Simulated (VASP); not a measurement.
Level of theory: PBE GGA, VASP's PBE PAW potentials (set 64) (plane waves; VASP).

The input files of a VASP run:

### KPOINTS
```
Automatic mesh
0
Gamma
8 8 8
0 0 0
```

POSCAR:
```
Mg2Sn
1
    0.0000000000     3.4053753740     3.4053753740
    3.4053753740     0.0000000000     3.4053753740
    3.4053753740     3.4053753740     0.0000000000
Mg Sn
2 1
Direct
  0.2500000000   0.2500000000   0.2500000000
  0.7500000000   0.7500000000   0.7500000000
  0.0000000000   0.0000000000   0.0000000000
```

INCAR:
```
LCHARG = F
PSTRESS = 50
PREC = Accurate
NSW = 40
ISMEAR = 1   # Methfessel-Paxton
ISIF = 3   # ions, shape and volume
IBRION = 2
SYSTEM = Mg2Sn
LWAVE = F
LREAL = F
LASPH = T   # aspherical one-centre terms
SIGMA = 0.1   # width (eV)
GGA = PE   # PBE
EDIFFG = -0.02   # ionic stop
ENCUT = 500   # plane-wave cut-off (eV)
ALGO = Normal
LMAXMIX = 4
EDIFF = 1E-6   # SCF stop (eV)
NELM = 100
```

POTCAR, in this order: Mg Sn_d (PBE.64 set). Program: vasp_std.

Output

File OSZICAR:
```
       N       E                     dE             d eps       ncg     rms          rms(c)
DAV:   1     0.853054756085E+02    0.85305E+02   -0.84722E+03   754   0.140E+03
DAV:   2    -0.118286503305E+01   -0.86488E+02   -0.84946E+02   774   0.303E+02
DAV:   3    -0.755788881092E+01   -0.63750E+01   -0.62899E+01   974   0.830E+01
DAV:   4    -0.771984964611E+01   -0.16196E+00   -0.16195E+00   909   0.143E+01
DAV:   5    -0.772598241684E+01   -0.61328E-02   -0.61327E-02  1061   0.250E+00    0.319E+00
DAV:   6    -0.748892822371E+01    0.23705E+00   -0.27418E-01   914   0.231E+00    0.179E+00
DAV:   7    -0.742693889022E+01    0.61989E-01   -0.21843E-01   929   0.312E+00    0.473E-01
DAV:   8    -0.742836256812E+01   -0.14237E-02   -0.15316E-02   889   0.169E+00    0.164E-01
DAV:   9    -0.742857435871E+01   -0.21179E-03   -0.12855E-03   904   0.497E-01    0.331E-02
DAV:  10    -0.742857550018E+01   -0.11415E-05   -0.10805E-04   868   0.747E-02    0.145E-02
DAV:  11    -0.742859056331E+01   -0.15063E-04   -0.45408E-05   817   0.622E-02    0.943E-03
DAV:  12    -0.742859062263E+01   -0.59318E-07   -0.89563E-07   747   0.126E-02
   1 F= -.49637753E+01 E0= -.49639619E+01  d E =-.496378E+01
       N       E                     dE             d eps       ncg     rms          rms(c)
DAV:   1    -0.982673683855E+01   -0.23981E+01   -0.45352E+01   929   0.994E+01    0.868E+00
DAV:   2    -0.765305158079E+01    0.21737E+01   -0.49635E+00   904   0.396E+01    0.348E+00
DAV:   3    -0.730374896381E+01    0.34930E+00   -0.70780E-01   924   0.137E+01    0.875E-01
DAV:   4    -0.727108998401E+01    0.32659E-01   -0.38765E-02  1046   0.150E+00    0.177E-01
DAV:   5    -0.726938050592E+01    0.17095E-02   -0.11860E-03   849   0.467E-01    0.932E-02
DAV:   6    -0.726852589703E+01    0.85461E-03   -0.68075E-04  1141   0.237E-01    0.231E-02
DAV:   7    -0.726852954697E+01   -0.36499E-05   -0.22751E-05   849   0.704E-02    0.399E-03
DAV:   8    -0.726852972668E+01   -0.17971E-06   -0.11167E-06   612   0.142E-02
   2 F= -.50857983E+01 E0= -.50858635E+01  d E =-.122023E+00
       N       E                     dE             d eps       ncg     rms          rms(c)
DAV:   1    -0.739396213265E+01   -0.12543E+00   -0.15110E+00   939   0.216E+01    0.139E+00
DAV:   2    -0.733455512860E+01    0.59407E-01   -0.11036E-01   894   0.565E+00    0.622E-01
DAV:   3    -0.732233880167E+01    0.12216E-01   -0.32027E-02   949   0.290E+00    0.121E-01
DAV:   4    -0.732147365221E+01    0.86515E-03   -0.15362E-03   828   0.411E-01    0.357E-02
DAV:   5    -0.732138256073E+01    0.91091E-04   -0.93379E-05  1119   0.101E-01    0.141E-02
DAV:   6    -0.732134978414E+01    0.32777E-04   -0.35951E-05   884   0.101E-01    0.512E-03
DAV:   7    -0.732134773707E+01    0.20471E-05   -0.15262E-06   634   0.155E-02    0.260E-03
DAV:   8    -0.732134822458E+01   -0.48751E-06   -0.16111E-07   402   0.423E-03
   3 F= -.50922672E+01 E0= -.50924034E+01  d E =-.128492E+00
```

File OUTCAR:
```
------------------------ aborting loop because EDIFF is reached ----------------------------------------
  FORCE on cell =-STRESS in cart. coord.  units (eV):
  Direction    XX          YY          ZZ          XY          YZ          ZX
  --------------------------------------------------------------------------------------
  Total        2.2515629      2.2515629      2.2515629     -0.0000000     -0.0000000      0.0000000
  in kB       50.5042862     50.5042862     50.5042862     -0.0000000     -0.0000000      0.0000000
  external PRESSURE =       0.5042862 kB  Pullay stress =      50.0000000 kB
  volume of cell :       71.43
      direct lattice vectors                 reciprocal lattice vectors
    -0.000000000  3.293154778  3.293154778    -0.151830094  0.151830094  0.151830094
     3.293154778  0.000000000  3.293154778     0.151830094 -0.151830094  0.151830094
     3.293154778  3.293154778  0.000000000     0.151830094  0.151830094 -0.151830094
  FREE ENERGIE OF THE ION-ELECTRON SYSTEM (eV)
  ---------------------------------------------------
  free  energy   TOTEN  =        -7.3213482246 eV

  energy  without entropy=       -7.3217565843  energy(sigma->0) =       -7.32148434
  enthalpy is  TOTEN    =        -5.0922672424 eV   P V=        2.2290809822

 reached required accuracy - stopping structural energy minimisation
```
(Selected blocks of OUTCAR.)

File CONTCAR:
```
Mg2Sn
   1.00000000000000
    -0.0000000000000000    3.2931547780640433    3.2931547780640433
     3.2931547780640433    0.0000000000000000    3.2931547780640433
     3.2931547780640433    3.2931547780640433    0.0000000000000000
  Mg              Sn
     2     1
Direct
     0.2500000000000000    0.2500000000000000    0.2500000000000000
     0.7500000000000000    0.7500000000000000    0.7500000000000000
     0.0000000000000000    0.0000000000000000    0.0000000000000000
```

OUTCAR:
```
 val. band max:        4.8312521709   @ k =   0.5000   0.5000   0.0000

 cond. band min:       4.8628238917   @ k =   0.0000   0.0000   0.0000


 Fermi energy:         4.8380288162

 k-point     1 :       0.0000    0.0000    0.0000
  band No.  band energies     occupation
      1     -16.1408      2.00000
      2     -16.1408      2.00000
      3     -16.1408      2.00000
      4     -16.0931      2.00000
      5     -16.0931      2.00000
      6      -4.6215      2.00000
      7       4.8628      0.59430
      8       4.8628      0.59429
      9       4.8628      0.59429
     10       6.7365     -0.00000
     11       7.1261      0.00000
     12       7.1261      0.00000
     13       7.1261      0.00000

 k-point     2 :       0.1250    0.0000    0.0000
  band No.  band energies     occupation
      1     -16.1407      2.00000
      2     -16.1401      2.00000
      3     -16.1401      2.00000
      4     -16.0930      2.00000
      5     -16.0930      2.00000
      6      -4.4841      2.00000
      7       3.5600      2.00000
      8       4.6620      2.03197
      9       4.6620      2.03197
     10       6.6697     -0.00000
     11       7.4350      0.00000
     12       7.4350      0.00000
     13       8.1355      0.00000

 k-point     3 :       0.2500    0.0000    0.0000
  band No.  band energies     occupation
      1     -16.1404      2.00000
      2     -16.1385      2.00000
      3     -16.1385      2.00000
      4     -16.0927      2.00000
      5     -16.0927      2.00000
      6      -4.0919      2.00000
      7       1.8063      2.00000
      8       4.3184      2.00000
      9       4.3184      2.00000
     10       6.2201     -0.00000
     11       7.6094      0.00000
     12       7.6094      0.00000
     13       9.5260      0.00000

 k-point     4 :       0.3750    0.0000    0.0000
  band No.  band energies     occupation
      1     -16.1401      2.00000
      2     -16.1370      2.00000
      3     -16.1370      2.00000
...
```

Energy and stress use the plane-wave basis of the starting cell. Unless said otherwise, spin-orbit coupling is left out, though it shifts the bands of the heavy elements here.

The compound is Mg2Sn in the antifluorite structure. This run relaxes it under an external pressure of 5 GPa. Symmetry was kept, so distortions that lower it aren't found.
